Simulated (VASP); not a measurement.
All values below come from HSE06 screened hybrid (exact exchange on a k-mesh reduced by 4x4x2), VASP's PBE PAW potentials (set 64) (plane waves; VASP 6.6.1).

VASP input:

POSCAR:
```
Mg
1
    1.6051482168    -2.7801987190     0.0000000000
    1.6051482168     2.7801987190     0.0000000000
    0.0000000000     0.0000000000     5.1134591388
Mg
2
Direct
  0.3333330000   0.6666670000   0.2500000000
  0.6666670000   0.3333330000   0.7500000000
```

### KPOINTS
```
Automatic mesh
0
Gamma
16 16 8
0 0 0
```

INCAR:
```
AEXX  =  0.25
ALGO  =  Normal
EDIFF  =  1E-5
ENCUT  =  400
GGA  =  PE
HFSCREEN  =  0.2
ISIF  =  0
ISMEAR  =  1
ISYM  =  3
LASPH  =  .TRUE.
LCHARG  =  .FALSE.
LHFCALC  =  .TRUE.
LREAL  =  .FALSE.
LWAVE  =  .FALSE.
NELM  =  50
NELMIN  =  4
NKREDX  =  4
NKREDY  =  4
NKREDZ  =  2
PREC  =  Normal
PRECFOCK  =  Fast
SIGMA  =  0.1
SYSTEM  =  Mg
```

POTCAR, in this order: Mg (PBE.64 set). Program: vasp_std. Read from the step before: WAVECAR.

Output of the run:

OSZICAR:
```
       N       E                     dE             d eps       ncg     rms          rms(c)
DAV:   1    -0.306206698200E+01   -0.30621E+01   -0.16238E-01  1830   0.264E+00    0.129E-01
DAV:   2    -0.306316876175E+01   -0.11018E-02   -0.21637E-03  2214   0.360E-01    0.820E-02
DAV:   3    -0.306322164256E+01   -0.52881E-04   -0.74362E-05  2550   0.489E-02    0.507E-02
DAV:   4    -0.306326078627E+01   -0.39144E-04   -0.28741E-05  1608   0.199E-02    0.311E-02
DAV:   5    -0.306329835529E+01   -0.37569E-04   -0.20290E-05  1362   0.156E-02    0.191E-02
DAV:   6    -0.306332775425E+01   -0.29399E-04   -0.12967E-05  1278   0.118E-02    0.118E-02
DAV:   7    -0.306334482907E+01   -0.17075E-04   -0.70404E-06  1194   0.828E-03    0.725E-03
DAV:   8    -0.306335200878E+01   -0.71797E-05   -0.29719E-06  1182   0.546E-03
   1 F= -.30633520E+01 E0= -.30636476E+01  d E =0.886768E-03
```

File OUTCAR:
```
------------------------ aborting loop because EDIFF is reached ----------------------------------------
  volume of cell :       45.64
      direct lattice vectors                 reciprocal lattice vectors
     1.605148217 -2.780198719  0.000000000     0.311497714 -0.179843260  0.000000000
     1.605148217  2.780198719  0.000000000     0.311497714  0.179843260  0.000000000
     0.000000000  0.000000000  5.113459139     0.000000000  0.000000000  0.195562333
 POSITION                                       TOTAL-FORCE (eV/Angst)
 -----------------------------------------------------------------------------------
      1.60515      0.92673      1.27836         0.000000     -0.000000      0.000000
      1.60515     -0.92673      3.83509        -0.000000      0.000000     -0.000000
 -----------------------------------------------------------------------------------
    total drift:                               -0.000002     -0.000000     -0.000000
  FREE ENERGIE OF THE ION-ELECTRON SYSTEM (eV)
  ---------------------------------------------------
  free  energy   TOTEN  =        -3.0633520088 eV

  energy  without entropy=       -3.0642387771  energy(sigma->0) =       -3.06364760

  exchange ACFDT corr.  =         0.00000000  see jH, gK, PRB 81, 115126
```
(Selected blocks of OUTCAR.)

**OUTCAR**
```
 val. band max:        2.6068605441   @ k =   0.3125   0.2500   0.2500

 cond. band min:       2.7304871365   @ k =   0.3125   0.1250   0.1250


 Fermi energy:         2.6840670231

 k-point     1 :       0.0000    0.0000    0.0000
  band No.  band energies     occupation
      1      -5.4270      2.00000
      2       0.6765      2.00000
      3       1.5979      2.00000
      4      14.2325      0.00000
      5      14.2336      0.00000
      6      14.3532      0.00000

 k-point     2 :       0.0625    0.0000    0.0000
  band No.  band energies     occupation
      1      -5.3560      2.00000
      2       0.8199      2.00000
      3       1.5335      2.00000
      4      12.5540      0.00000
      5      13.3080      0.00000
      6      14.1407      0.00000

 k-point     3 :       0.1250    0.0000    0.0000
  band No.  band energies     occupation
      1      -5.0464      2.00000
      2       1.1680      2.00000
      3       1.7860      2.00000
      4      10.5866      0.00000
      5      12.4500      0.00000
      6      13.2532      0.00000

 k-point     4 :       0.1875    0.0000    0.0000
  band No.  band energies     occupation
      1      -4.6372      2.00000
      2       1.4984      2.00000
      3       2.1650      2.00000
      4       8.6034      0.00000
      5      11.6959      0.00000
      6      12.2843      0.00000

 k-point     5 :       0.2500    0.0000    0.0000
  band No.  band energies     occupation
      1      -4.0294      2.00000
      2       1.9857      2.00000
      3       2.8736     -0.02209
      4       6.8151      0.00000
      5      11.1170      0.00000
      6      11.3255      0.00000

 k-point     6 :       0.3125    0.0000    0.0000
  band No.  band energies     occupation
      1      -3.2851      2.00000
      2       2.7992     -0.06906
      3       3.3106     -0.00000
      4       5.2183      0.00000
      5      10.1905      0.00000
      6      10.2505      0.00000
...
```

Exact exchange is summed on a reduced mesh (NKRED), which is coarse for a metal: it makes the bands uneven from one k-point to the next, as in the dip of band 3 beside Γ. Mg is a metal, so the space between the printed band edges comes from the finite k-mesh and is no band gap.

The compound is Mg in the hcp structure. It was relaxed first. The cell's shape comes from a PBE relaxation; its c/a of 1.593 is lower than the measured ratio. Well-converged PBE comes close to the measured ratio, so this flattened cell is a numerical artefact of that relaxation and no trait of PBE.
